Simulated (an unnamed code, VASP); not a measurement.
# TaSiSe4 (1T-SiSe2 under 2H-TaSe2, AA') in two plane-wave programs, part 2 of 2

Aim: how closely do two programs agree when they are given the same cell, functional and k mesh? Of the first pair: The structure shown is the start of the unnamed-code relaxation below; VASP solves that cell, so the two are compared at the walk's first step.

VASP 6.6.1 and the unnamed code.

So far: The structure; the unnamed code: relaxation, PBE with D3(BJ).

### 3. VASP: single point, PBE with D3(BJ), start cell, pair 1

Level of this step: PBE with D3(BJ), zero-moment start; plane waves and PAW (Se, Si, Ta_pv) (VASP).

The same cell, functional, mesh and smearing now go to VASP, with its own data sets.

Lines of VASP's logs that name or quote its potential files are left out.

The input, INCAR:

```
SYSTEM = TaSiSe4
PREC = Accurate
ENCUT = 400
EDIFF = 1E-06
NELM = 200
ISMEAR = -1
SIGMA = 0.05
LREAL = .FALSE.
ALGO = Normal
GGA = PE
IVDW = 12
NBANDS = 28
ISPIN = 2
MAGMOM = -0 -0 0 0 -0 0
LASPH = .TRUE.
LMAXMIX = 4
LORBIT = 11
LWAVE = .FALSE.
LCHARG = .FALSE.
ISIF = 2
LDIPOL = .TRUE.
IDIPOL = 3
DIPOL = 0.5 0.5 0.489
LVHAR = .TRUE.
GGA_COMPAT = .FALSE.
NELMDL = -8
KPAR = 2
```

The input, POSCAR:

```
TaSiSe4
1.0
    3.4900000000      0.0000000000      0.0000000000
   -1.7450000000      3.0224290000      0.0000000000
    0.0000000000      0.0000000000     48.3757370000
Se Si Ta
4 1 1
Direct
    0.6666666667      0.3333333333      0.4103296659
    0.3333333333      0.6666666667      0.4477048071
    0.0000000000      0.0000000000      0.5117865181
    0.0000000000      0.0000000000      0.5896703341
    0.0000000000      0.0000000000      0.4290172365
    0.3333333333      0.6666666667      0.5507284158
```

The input, KPOINTS:

```
Automatic mesh
0
Gamma
12 12 1
0 0 0
```

The projector-augmented-wave data sets are Se, Si and Ta_pv (PBE family, release 64).

Started as:

```bash
$ mpirun -np 2 vasp_std
```

Numbers of over 12 decimals in the logs are rounded to 6 here.

Log:

```text
[banner, memory and clock lines left out]
running    2 mpi-ranks, on    1 nodes
 distrk:  each k-point on    1 cores,    2 groups
 distr:  one band on    1 cores,    1 groups

 POSCAR found type information on POSCAR SeSiTa
 POSCAR found :  3 types and       6 ions
 LDA part: xc-table for (Slater+PW92), standard interpolation
 POSCAR, INCAR and KPOINTS ok, starting setup
 FFT: planning ... GRIDC
 FFT: planning ... GRID_SOFT
 FFT: planning ... GRID
 WAVECAR not read
 entering main loop
       N       E                     dE             d eps       ncg     rms          rms(c)
DAV:   1     0.251686880094E+03    0.25169E+03   -0.13329E+04  2576   0.811E+02
DAV:   2    -0.355316878738E+00   -0.25204E+03   -0.24516E+03  3200   0.183E+02
DAV:   3    -0.312753563857E+02   -0.30920E+02   -0.30700E+02  2840   0.659E+01
DAV:   4    -0.319867496980E+02   -0.71139E+00   -0.70735E+00  3004   0.114E+01
DAV:   5    -0.320017935698E+02   -0.15044E-01   -0.14986E-01  2980   0.150E+00
DAV:   6    -0.320023122209E+02   -0.51865E-03   -0.51785E-03  3020   0.268E-01
DAV:   7    -0.320023344901E+02   -0.22269E-04   -0.22266E-04  3048   0.487E-02
DAV:   8    -0.320023353696E+02   -0.87953E-06   -0.87936E-06  2640   0.916E-03    0.156E+01
DAV:   9    -0.307892627503E+02    0.12131E+01   -0.94495E+00  2424   0.117E+01    0.828E+00
DAV:  10    -0.424790153422E+02   -0.11690E+02   -0.12486E+02  3072   0.236E+01    0.142E+01
DAV:  11    -0.305392831703E+02    0.11940E+02   -0.13431E+02  3088   0.195E+01    0.442E+00
DAV:  12    -0.301617583929E+02    0.37752E+00   -0.45622E+00  2512   0.819E+00    0.123E+00
DAV:  13    -0.301303859099E+02    0.31372E-01   -0.49441E-01  2700   0.304E+00    0.795E-01
DAV:  14    -0.301196302052E+02    0.10756E-01   -0.43491E-02  2816   0.870E-01    0.568E-01
[...]
DAV:  24    -0.301123090964E+02   -0.45603E-04   -0.27340E-06  2040   0.564E-03    0.238E-03
DAV:  25    -0.301123309692E+02   -0.21873E-04   -0.82583E-07  2164   0.286E-03    0.178E-03
DAV:  26    -0.301123494949E+02   -0.18526E-04   -0.57226E-07  1944   0.275E-03    0.129E-03
DAV:  27    -0.301123614636E+02   -0.11969E-04   -0.36996E-07  1888   0.211E-03    0.841E-04
DAV:  28    -0.301123692151E+02   -0.77515E-05   -0.27204E-07  1888   0.162E-03    0.548E-04
DAV:  29    -0.301123725228E+02   -0.33077E-05   -0.83444E-08  1684   0.963E-04    0.271E-04
DAV:  30    -0.301123744578E+02   -0.19350E-05   -0.31868E-08  1636   0.540E-04    0.268E-04
DAV:  31    -0.301123751275E+02   -0.66976E-06   -0.29138E-08  1704   0.488E-04
   1 F= -.32242031E+02 E0= -.32228817E+02  d E =-.264275E-01  mag=     0.0001
```

OUTCAR, selected parts (step 3):

```text
ion  position               nearest neighbor table
   1  0.667  0.333  0.410-   5 2.21   5 2.21   5 2.21   2 2.71   2 2.71   2 2.71
   2  0.333  0.667  0.448-   5 2.21   5 2.21   5 2.21   1 2.71   1 2.71   1 2.71
   3  0.000  0.000  0.512-   6 2.76   6 2.76   6 2.76
   4  0.000  0.000  0.590-   6 2.76   6 2.76   6 2.76
   5  0.000  0.000  0.429-   1 2.21   2 2.21   1 2.21   2 2.21   1 2.21   2 2.21
   6  0.333  0.667  0.551-   3 2.76   3 2.76   3 2.76   4 2.76   4 2.76   4 2.76

  LATTYP: Found a hexagonal cell.
 ALAT       =     3.4900000000
 C/A-ratio  =    13.8612426934

 Subroutine GETGRP returns: Found  6 space group operations
 (whereof  6 operations were pure point group operations)

The static configuration has the point symmetry C_3v.

 Found     19 irreducible k-points:

   k-points           NKPTS =     19   k-points in BZ     NKDIM =     19   number of bands    NBANDS=     28

   dimension x,y,z NGX =    24 NGY =   24 NGZ =  320
   dimension x,y,z NGXF=    48 NGYF=   48 NGZF=  640

   ENCUT  =  400.0 eV  29.40 Ry    5.42 a.u.   5.69  5.69 78.89*2*pi/ulx,y,z

   NELECT =      39.0000    total number of electrons

 k-points in reciprocal lattice and weights: Automatic mesh
   0.00000000  0.00000000  0.00000000       0.007
   0.08333333  0.00000000  0.00000000       0.042
   0.16666667  0.00000000  0.00000000       0.042
   0.25000000  0.00000000  0.00000000       0.042
   0.33333333  0.00000000  0.00000000       0.042
   0.41666667  0.00000000  0.00000000       0.042
   0.50000000  0.00000000  0.00000000       0.021
   0.08333333  0.08333333  0.00000000       0.042
   0.16666667  0.08333333  0.00000000       0.083
[...]
0.33333333  0.25000000  0.00000000       0.083
   0.33333333  0.33333333  0.00000000       0.014

 dipolmoment           0.000000      0.000000      0.038893 electrons x Angstroem

 average (electrostatic) potential at core
       1 -61.5433       2 -61.5523       3 -60.4535       4 -60.3619       5 -93.1135
       6 -46.0110

 E-fermi :  -2.5460

 spin component 1
 k-point     1 :       0.0000    0.0000    0.0000
  band No.  band energies     occupation
    ...
     15      -3.6735      1.00000
     16      -3.6735      1.00000
     17      -3.5258      1.00000
     18      -2.8327      0.99678
     19      -2.8327      0.99678
     20      -2.3114      0.00909
     21      -1.7431      0.00000
     22      -0.4879      0.00000
     23       0.1014      0.00000
     24       0.1014      0.00000
    ...

 k-point     2 :       0.0833    0.0000    0.0000
  band No.  band energies     occupation
    ...
     15      -4.0130      1.00000
     16      -3.6086      1.00000
     17      -3.1565      1.00000
     18      -3.0109      0.99991
     19      -2.9852      0.99985
     20      -2.2751      0.00442
     21      -1.1418      0.00000
     22      -0.4386      0.00000
     23      -0.0838      0.00000
     24       0.0418      0.00000
    ...

 k-point     3 :       0.1667    0.0000    0.0000
  band No.  band energies     occupation
    ...
     15      -4.7146      1.00000
     16      -3.5903      1.00000
     17      -3.4487      1.00000
     18      -3.3328      1.00000
     19      -2.8403      0.99723
     20      -2.4336      0.09559
     21      -0.5467      0.00000
     22      -0.4245      0.00000
     23      -0.0686      0.00000
     24       0.0507      0.00000
    ...

 k-point     4 :       0.2500    0.0000    0.0000
  band No.  band energies     occupation
    ...
     16      -4.1045      1.00000
     17      -3.7369      1.00000
     18      -3.4110      1.00000
     19      -3.2428      1.00000
     20      -2.7493      0.98313
     21      -0.7748      0.00000
     22      -0.3693      0.00000
     23      -0.0833      0.00000
     24       0.3689      0.00000
     25       0.8740      0.00000
    ...

 k-point     5 :       0.3333    0.0000    0.0000
  band No.  band energies     occupation
    ...
     16      -4.1623      1.00000
     17      -4.1529      1.00000
     18      -4.0235      1.00000
     19      -3.1104      0.99999
     20      -2.9840      0.99984
     21      -1.0174      0.00000
     22      -0.1478      0.00000
     23       0.0865      0.00000
     24       0.6632      0.00000
     25       1.2712      0.00000
    ...

 k-point     6 :       0.4167    0.0000    0.0000
  band No.  band energies     occupation
    ...
     16      -4.3945      1.00000
     17      -4.3110      1.00000
     18      -4.0780      1.00000
     19      -3.0587      0.99996
     20      -3.0124      0.99991
     21      -1.2632      0.00000
     22       0.2622      0.00000
     23       0.3579      0.00000
     24       0.9089      0.00000
     25       1.3633      0.00000
    ...

 Edisp (eV)   -2.12966

  Total      12.64669    12.64669     2.86654    -0.00000     0.00000    -0.00000
  in kB      39.70803    39.70804     9.00037    -0.00000     0.00000    -0.00000
  external pressure =       29.47 kB  Pullay stress =        0.00 kB

  energy-cutoff  :      400.00
  volume of cell :      510.28
      direct lattice vectors                 reciprocal lattice vectors
     3.490000000  0.000000000  0.000000000     0.286532951  0.165429858  0.000000000
    -1.745000000  3.022429000  0.000000000     0.000000000  0.330859716  0.000000000
     0.000000000  0.000000000 48.375737000     0.000000000  0.000000000  0.020671520

 POSITION                                       TOTAL-FORCE (eV/Angst)
 -----------------------------------------------------------------------------------
      1.74500      1.00748     19.85000        -0.000000     -0.000000     -7.178455
     -0.00000      2.01495     21.65805        -0.000000     -0.000000      7.206430
      0.00000      0.00000     24.75805         0.000000     -0.000000      2.548266
      0.00000      0.00000     28.52574         0.000000     -0.000000     -2.550311
      0.00000      0.00000     20.75403         0.000000     -0.000000      0.053952
     -0.00000      2.01495     26.64189         0.000000      0.000000     -0.079882
 -----------------------------------------------------------------------------------
    total drift:                               -0.000000     -0.000001     -0.000184

  FREE ENERGIE OF THE ION-ELECTRON SYSTEM (eV)
  ---------------------------------------------------
  free  energy   TOTEN  =       -32.2420310904 eV

  energy  without entropy=      -32.2156036060  energy(sigma->0) =      -32.22881735

 vacuum level on the upper side and lower side of the slab         2.787         2.120

 total charge
# of ion       s       p       d       tot
------------------------------------------
    1        1.475   2.567   0.124   4.166
    2        1.478   2.555   0.126   4.160
    3        1.474   2.280   0.037   3.791
    4        1.476   2.272   0.035   3.784
    5        0.713   0.984   0.000   1.697
    6        0.264   6.123   2.142   8.529
--------------------------------------------------
tot          6.881  16.782   2.465  26.127

 magnetization (x)
# of ion       s       p       d       tot
------------------------------------------
    1       -0.000  -0.000   0.000  -0.000
    2        0.000  -0.000   0.000  -0.000
    3        0.000   0.000   0.000   0.000
    4        0.000   0.000   0.000   0.000
    5        0.000   0.000   0.000   0.000
    6        0.000   0.000   0.000   0.000
--------------------------------------------------
tot          0.000   0.000   0.000   0.000

[... 6 further parts left out ...]
```

This run allows spin, but its moments start at zero, where symmetry between the spins tends to hold them. Its electron count is odd, so without a moment it is a metal by construction.

### 4. Side by side

Known differences besides the potentials themselves: the unnamed code cuts the interaction across the vacuum, VASP repeats the sheet with a dipole correction (LDIPOL); the data sets hold 81 valence electrons in the unnamed code (on its default PAW (the set named soft_2) files) and 39 in VASP; the cutoff is 420 eV in the unnamed code and 400 eV in VASP. Total energies have different zeros and are not compared.

Forces (eV/Å; atoms numbered as in POSCAR):

```
atom       unnamed x, y, z          VASP x, y, z
 Se1  0.000, 0.000, -7.130  0.000, 0.000, -7.178
 Se2   0.000, 0.000, 7.158   0.000, 0.000, 7.206
 Se3   0.000, 0.000, 2.554   0.000, 0.000, 2.548
 Se4  0.000, 0.000, -2.560  0.000, 0.000, -2.550
 Si5   0.000, 0.000, 0.054   0.000, 0.000, 0.054
 Ta6  0.000, 0.000, -0.075  0.000, 0.000, -0.080
```

The forces differ by 16 meV/Å r.m.s., which is 0.6 % of the r.m.s. force of 2.544 eV/Å (both taken over all components). Moments aren't recorded for both runs of this pair, so they may hold unlike magnetic states. Where the cell holds vacuum, a pressure given here is an average over it and none of the material.

### 5. The unnamed code: relaxation, PBE with D3(BJ)

This run makes the geometry at which the two programs are then compared.

The structure compared here is the end of the unnamed-code relaxation.

This is the run of step 2 again, met here at its other cell.

### 6. VASP: single point, PBE with D3(BJ), relaxed cell, pair 2

The same cell, functional, mesh and smearing now go to VASP, with its own data sets.

Changes to INCAR since step 3:

```diff
@@ -22,3 +22,3 @@
 IDIPOL = 3
-DIPOL = 0.5 0.5 0.489
+DIPOL = 0.5 0.5 0.49
 LVHAR = .TRUE.
```

The input, POSCAR:

```
TaSiSe4
1.0
    3.4505175544      0.0000000000      0.0000000000
   -1.7252587772      2.9882358583      0.0000000000
    0.0000000000      0.0000000000     48.3757369549
Se Si Ta
4 1 1
Direct
    0.6666666667      0.3333333333      0.3966404908
    0.3333333333      0.6666666667      0.4562260227
    0.0000000000      0.0000000000      0.5187544381
    0.0000000000      0.0000000000      0.5879981313
    0.0000000000      0.0000000000      0.4264147304
    0.3333333333      0.6666666667      0.5532031620
```

KPOINTS is that of step 3.

Started as:

```bash
$ mpirun -np 2 vasp_std
```

Log:

```text
[... set-up lines as in an earlier step ...]
 entering main loop
       N       E                     dE             d eps       ncg     rms          rms(c)
DAV:   1     0.239961136056E+03    0.23996E+03   -0.13302E+04  2568   0.812E+02
DAV:   2    -0.579263772160E+01   -0.24575E+03   -0.23847E+03  3144   0.181E+02
DAV:   3    -0.351820267248E+02   -0.29389E+02   -0.29182E+02  2668   0.646E+01
DAV:   4    -0.358872524734E+02   -0.70523E+00   -0.70223E+00  3080   0.117E+01
[...]
DAV:  32    -0.346055132412E+02   -0.21269E-05   -0.73582E-08  1488   0.118E-03    0.513E-04
DAV:  33    -0.346055169651E+02   -0.37239E-05   -0.93684E-08  1916   0.131E-03    0.739E-04
DAV:  34    -0.346055173693E+02   -0.40429E-06   -0.44686E-08  1572   0.131E-03
   1 F= -.36718267E+02 E0= -.36708568E+02  d E =-.193979E-01  mag=    -0.0001
```

Hardware: 2 MPI ranks of AMD EPYC 9R14 (Zen 4), shared host.

From OUTCAR (step 6):

```text
 Edisp (eV)   -2.11275

  Total       0.08854     0.08854     0.13074    -0.00000     0.00000     0.00000
  in kB       0.28438     0.28438     0.41994    -0.00000     0.00000     0.00000
  external pressure =        0.33 kB  Pullay stress =        0.00 kB

 POSITION                                       TOTAL-FORCE (eV/Angst)
 -----------------------------------------------------------------------------------
      1.72526      0.99608     19.18778         0.000000      0.000000     -0.021180
     -0.00000      1.99216     22.07027        -0.000000      0.000000      0.021269
      0.00000      0.00000     25.09513         0.000000     -0.000000     -0.033411
      0.00000      0.00000     28.44484         0.000000     -0.000000      0.033818
      0.00000      0.00000     20.62813        -0.000000     -0.000000     -0.000034
     -0.00000      1.99216     26.76161        -0.000000     -0.000000     -0.000462
 -----------------------------------------------------------------------------------
    total drift:                               -0.000000      0.000000     -0.000057

  FREE ENERGIE OF THE ION-ELECTRON SYSTEM (eV)
  ---------------------------------------------------
  free  energy   TOTEN  =       -36.7182672396 eV

  energy  without entropy=      -36.6988693628  energy(sigma->0) =      -36.70856830

 magnetization (x)
# of ion       s       p       d       tot
------------------------------------------
    1        0.000   0.000   0.000   0.000
    2        0.000   0.000   0.000   0.000
    3        0.000   0.000  -0.000   0.000
    4        0.000   0.000  -0.000   0.000
    5        0.000   0.000   0.000   0.000
    6       -0.000  -0.000  -0.000  -0.000
--------------------------------------------------
tot          0.000   0.000  -0.000  -0.000

[... 1 part as in an earlier step ...]

[... 2 further parts left out ...]
[key lines of the parts left out:]
E-fermi :  -2.8551
```

### 7. Side by side

What differs besides the data sets and the points named for the pairs above, as far as they apply: the data sets hold 81 valence electrons in the unnamed code (on its default PAW (the set named soft_2) files) and 39 in VASP. Total energies have different zeros and are not compared.

The largest component of a force difference here is 34 meV/Å. Where the cell holds vacuum, a pressure given here is an average over it and none of the material.

### 8. Other set-ups

Further runs change the set-up of one program: the unnamed code's method, potentials or start, or VASP's data sets, cutoff or form of LDA. The table gives that difference for each run.

```
                                                               run  r.m.s. force difference (meV/Å)
                                                          as above                               13
VASP with the data sets Se_sv_GW, Si and Ta and a cutoff of 620 eV                               21
```

### 9. Outcome

```yaml
r_m_s_force_difference_single_point_pbe_with_d3_bj_start_cell_pair_1: 0.65 % of the r.m.s. force
r_m_s_force_difference_single_point_pbe_with_d3_bj_relaxed_cell_pair_2: 13 meV/Å
```

The r.m.s. force difference is 13 meV/Å (single point, PBE with D3(BJ), relaxed cell, pair 2), beyond the 12 meV/Å picked in this series as the mark of a large difference. The data sets hold unlike numbers of valence electrons (81 in the unnamed code and 39 in VASP), so part of the differences may come from the potentials. Single point, PBE with D3(BJ), relaxed cell, pair 2, VASP with the data sets Se_sv_GW, Si and Ta and a cutoff of 620 eV: r.m.s. force difference goes from 13 to 21 meV/Å. Such differences can come from data sets, numerical settings and the points named under the comparisons, not from the functional's error against experiment.

[Lines on the potential files, build, host, timing and source positions are cut from VASP's logs without a mark.]

[Logs are printed without paths, hosts, clocks, repeated set-up lines and the standing remarks that a program may print on its own settings, such as how far it seeks lower states.]

[Hosts, paths, dates, database ids (printed as entryN), source tags and the programs' standing remarks are cut or masked in the printed files.]

[VASP runs that did not converge can be left out without a line of their own.]
